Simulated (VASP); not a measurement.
Input and output of a VASP PBE relaxation of cell and atoms on TlI (zincblende)

INCAR

```
NSW = 40
LWAVE = .FALSE.
ISIF = 3
LCHARG = .FALSE.
ISMEAR = -1
IBRION = 2
SIGMA = 0.02
LREAL = .FALSE.
GGA = PE
EDIFFG = -5E-3
ENCUT = 600
NELM = 120
EDIFF = 1E-7
PREC = Accurate
NBANDS = 17
LASPH = .TRUE.
```

KPOINTS

```
KPOINTS created by Atomic Simulation Environment
0
Gamma
6 6 6
0 0 0
```

POSCAR

```
Tl I
 1.0000000000000000
     0.0000000000000000    3.1712695586000001    3.1712695586000001
     3.1712695586000001    0.0000000000000000    3.1712695586000001
     3.1712695586000001    3.1712695586000001    0.0000000000000000
 Tl  I
   1   1
Cartesian
  0.0000000000000000  0.0000000000000000  0.0000000000000000
  1.5856347793000001  1.5856347793000001  1.5856347793000001
```

VASP ran with the recommended PBE PAW datasets (20 valence electrons in the cell).

Command

```
mpirun -np 1 vasp_std
```

From OUTCAR

```
k-points           NKPTS =     16   k-points in BZ     NKDIM =     16   number of bands    NBANDS=     17

   NELECT =      20.0000    total number of electrons

   dimension x,y,z NGX =    48 NGY =   48 NGZ =   48
   dimension x,y,z NGXF=    96 NGYF=   96 NGZF=   96

  energy-cutoff  :      600.00
  volume of cell :      125.46
      direct lattice vectors                 reciprocal lattice vectors
     0.000000000  3.973377345  3.973377345    -0.125837532  0.125837532  0.125837532
     3.973377345  0.000000000  3.973377345     0.125837532 -0.125837532  0.125837532
     3.973377345  3.973377345  0.000000000     0.125837532  0.125837532 -0.125837532

 k-points in reciprocal lattice and weights: KPOINTS created by Atomic Simulation Env
   0.00000000  0.00000000  0.00000000       0.005
   0.16666667  0.00000000  0.00000000       0.037
   0.33333333  0.00000000  0.00000000       0.037
   0.50000000  0.00000000  0.00000000       0.019
   0.16666667  0.16666667  0.00000000       0.028
   0.33333333  0.16666667  0.00000000       0.111
   0.50000000  0.16666667  0.00000000       0.111
  -0.33333333  0.16666667  0.00000000       0.111
   ...

 E-fermi :   0.1500

 k-point     1 :       0.0000    0.0000    0.0000
  band No.  band energies     occupation
      1     -11.4275      2.00000
      2     -10.3915      2.00000
      3     -10.3915      2.00000
      4     -10.3915      2.00000
      5     -10.3699      2.00000
      6     -10.3699      2.00000
      7      -4.1627      2.00000
      8      -1.2210      2.00000
      9      -1.2210      2.00000
     10      -1.2210      2.00000
     11       3.4297      0.00000
     12       3.4297      0.00000
     13       3.4297      0.00000
     14       5.1737      0.00000
     15       7.9297      0.00000
     16       7.9297      0.00000
     17       8.8744      0.00000

 k-point     2 :       0.1667    0.0000    0.0000
  band No.  band energies     occupation
      1     -11.4233      2.00000
      2     -10.3901      2.00000
      3     -10.3901      2.00000
      4     -10.3699      2.00000
      5     -10.3699      2.00000
      6     -10.3663      2.00000
      7      -4.3405      2.00000
      8      -1.2725      2.00000
      9      -1.2725      2.00000
     10      -1.1226      2.00000
     11       3.2301      0.00000
     12       3.5534      0.00000
     13       3.5534      0.00000
     14       5.9636      0.00000
     15       7.5227      0.00000
     16       7.5227      0.00000
     17       8.4275      0.00000

 k-point     3 :       0.3333    0.0000    0.0000
  band No.  band energies     occupation
      1     -11.4157      2.00000
      2     -10.3876      2.00000
      3     -10.3876      2.00000
      4     -10.3693      2.00000
      5     -10.3693      2.00000
      6     -10.3126      2.00000
      7      -4.6566      2.00000
      8      -1.3690      2.00000
      9      -1.3690      2.00000
     10      -1.0272      2.00000
     11       3.4133      0.00000
     12       3.7585      0.00000
     13       3.7585      0.00000
     14       6.7234      0.00000
     15       7.5612      0.00000
     16       7.5612      0.00000
     17       8.3302      0.00000

 k-point     4 :       0.5000    0.0000    0.0000
  band No.  band energies     occupation
      1     -11.4123      2.00000
      2     -10.3865      2.00000
      3     -10.3865      2.00000
      4     -10.3688      2.00000
      5     -10.3688      2.00000
      6     -10.2840      2.00000
      7      -4.8012      2.00000
      8      -1.4145      2.00000
      9      -1.4145      2.00000
     10      -1.0189      2.00000
     11       3.7308      0.00000
     12       3.8342      0.00000
     13       3.8342      0.00000
     14       6.8390      0.00000
     15       7.5890      0.00000
     16       8.0429      0.00000
     17       8.0429      0.00000

 k-point     5 :       0.1667    0.1667    0.0000
  band No.  band energies     occupation
      1     -11.4219      2.00000
      2     -10.3886      2.00000
      3     -10.3886      2.00000
      4     -10.3711      2.00000
      5     -10.3692      2.00000
      6     -10.3593      2.00000
      7      -4.3920      2.00000
      8      -1.3526      2.00000
      9      -1.3526      2.00000
     10      -0.9556      2.00000
     11       2.9442      0.00000
     12       3.7322      0.00000
     13       3.7322      0.00000
     14       6.2037      0.00000
     15       6.7988      0.00000
     16       8.1175      0.00000
     17       9.3539      0.00000

 k-point     6 :       0.3333    0.1667    0.0000
  band No.  band energies     occupation
      1     -11.4156      2.00000
      2     -10.3865      2.00000
      3     -10.3859      2.00000
      4     -10.3711      2.00000
      5     -10.3685      2.00000
      6     -10.3150      2.00000
      7      -4.6433      2.00000
      8      -1.5132      2.00000
      9      -1.4597      2.00000
     10      -0.7449      2.00000
     11       2.9172      0.00000
     12       3.9477      0.00000
     13       4.0003      0.00000
     14       6.4921      0.00000
     15       7.2466      0.00000
     16       8.1528      0.00000
     17       9.0148      0.00000

 k-point     7 :       0.5000    0.1667    0.0000
  band No.  band energies     occupation
      1     -11.4112      2.00000
      2     -10.3854      2.00000
      3     -10.3847      2.00000
      4     -10.3701      2.00000
      5     -10.3685      2.00000
      6     -10.2761      2.00000
      7      -4.8268      2.00000
      8      -1.6868      2.00000
      9      -1.4897      2.00000
     10      -0.6384      2.00000
     11       3.3375      0.00000
     12       3.9529      0.00000
     13       4.0668      0.00000
     14       6.7683      0.00000
     15       7.4405      0.00000
     16       8.1609      0.00000
     17       8.2836      0.00000

 k-point     8 :      -0.3333    0.1667    0.0000
  band No.  band energies     occupation
      1     -11.4123      2.00000
      2     -10.3858      2.00000
      3     -10.3856      2.00000
      4     -10.3696      2.00000
      5     -10.3692      2.00000
      6     -10.2853      2.00000
      7      -4.7824      2.00000
      8      -1.7000      2.00000
      9      -1.4174      2.00000
     10      -0.6765      2.00000
     11       3.4684      0.00000
     12       3.7967      0.00000
     13       3.9143      0.00000
     14       7.0355      0.00000
     15       7.3341      0.00000
     16       7.6333      0.00000
     17       8.4942      0.00000

 k-point     9 :      -0.1667    0.1667    0.0000
  band No.  band energies     occupation
      1     -11.4181      2.00000
      2     -10.3885      2.00000
      3     -10.3873      2.00000
      4     -10.3702      2.00000
      5     -10.3693      2.00000
      6     -10.3317      2.00000
      7      -4.5491      2.00000
      8      -1.5124      2.00000
      9      -1.3076      2.00000
     10      -0.8813      2.00000
     11       3.1494      0.00000
     12       3.6636      0.00000
     13       3.8077      0.00000
     14       6.7921      0.00000
     15       7.0786      0.00000
     16       7.4729      0.00000
     17       9.0997      0.00000

 k-point    10 :       0.3333    0.3333    0.0000
  band No.  band energies     occupation
      1     -11.4121      2.00000
      2     -10.3827      2.00000
      3     -10.3827      2.00000
      4     -10.3727      2.00000
      5     -10.3676      2.00000
      6     -10.2909      2.00000
      7      -4.7721      2.00000
      8      -1.5880      2.00000
      9      -1.5880      2.00000
     10      -0.5544      2.00000
     11       2.5346      0.00000
     12       4.4108      0.00000
     13       4.4108      0.00000
     14       5.9807      0.00000
     15       7.9455      0.00000
     16       8.6272      0.00000
     17       9.5693      0.00000

 k-point    11 :       0.5000    0.3333    0.0000
  band No.  band energies     occupation
      1     -11.4089      2.00000
      2     -10.3819      2.00000
      3     -10.3812      2.00000
      4     -10.3725      2.00000
      5     -10.3675      2.00000
      6     -10.2614      2.00000
      7      -4.8959      2.00000
      8      -1.7621      2.00000
      9      -1.6295      2.00000
     10      -0.3967      2.00000
     11       2.6963      0.00000
     12       4.4495      0.00000
     13       4.5613      0.00000
     14       6.1266      0.00000
     15       7.7312      0.00000
     16       8.5313      0.00000
     17       9.4690      0.00000

 ...

  Total       -0.0018242     -0.0018242     -0.0018242     -0.0000000     -0.0000000     -0.0000000
  in kB       -0.0232957     -0.0232957     -0.0232957     -0.0000000     -0.0000000     -0.0000000
  external PRESSURE =      -0.0232957 kB  Pullay stress =       0.0000000 kB

 POSITION                                       TOTAL-FORCE (eV/Angst)
 -----------------------------------------------------------------------------------
      0.00000      0.00000      0.00000         0.000000      0.000000      0.000000
      1.98669      1.98669      1.98669        -0.000000     -0.000000     -0.000000
 -----------------------------------------------------------------------------------
    total drift:                               -0.000000     -0.000000     -0.000000

  FREE ENERGIE OF THE ION-ELECTRON SYSTEM (eV)
  ---------------------------------------------------
  free  energy   TOTEN  =        -4.9527727786 eV

  energy  without entropy=       -4.9527727786  energy(sigma->0) =       -4.95277278
```

```
ionic step  ΔE (meV/atom)  volume (Å³)  largest force (eV/Å)  pressure (GPa)  electronic steps
         1            0.0       124.77                 0.000            0.05                15
         2            0.0       125.12                 0.000            0.02                 6
         3            0.0       125.46                 0.000            0.00                 7
```

CONTCAR

```
Tl I
   1.00000000000000
     0.0000000000000000    3.9733773453543257    3.9733773453543257
     3.9733773453543257    0.0000000000000000    3.9733773453543257
     3.9733773453543257    3.9733773453543257    0.0000000000000000
  Tl              I
     1     1
Direct
     0.0000000000000000    0.0000000000000000    0.0000000000000000
     0.2500000000000000    0.2500000000000000    0.2500000000000000

  0.00000000E+00  0.00000000E+00  0.00000000E+00
  0.00000000E+00  0.00000000E+00  0.00000000E+00
```

```
relaxed cell vector lengths : 5.619, 5.619, 5.619 Å
relaxed cell volume         : 125.46 Å³
```

The run was restarted once from its relaxed cell; OSZICAR and OUTCAR are the second run's.

The run (the restart alone) took about 100 s on one core of a shared host (Intel Xeon Platinum 8488C) and held 0.35 GiB at most.
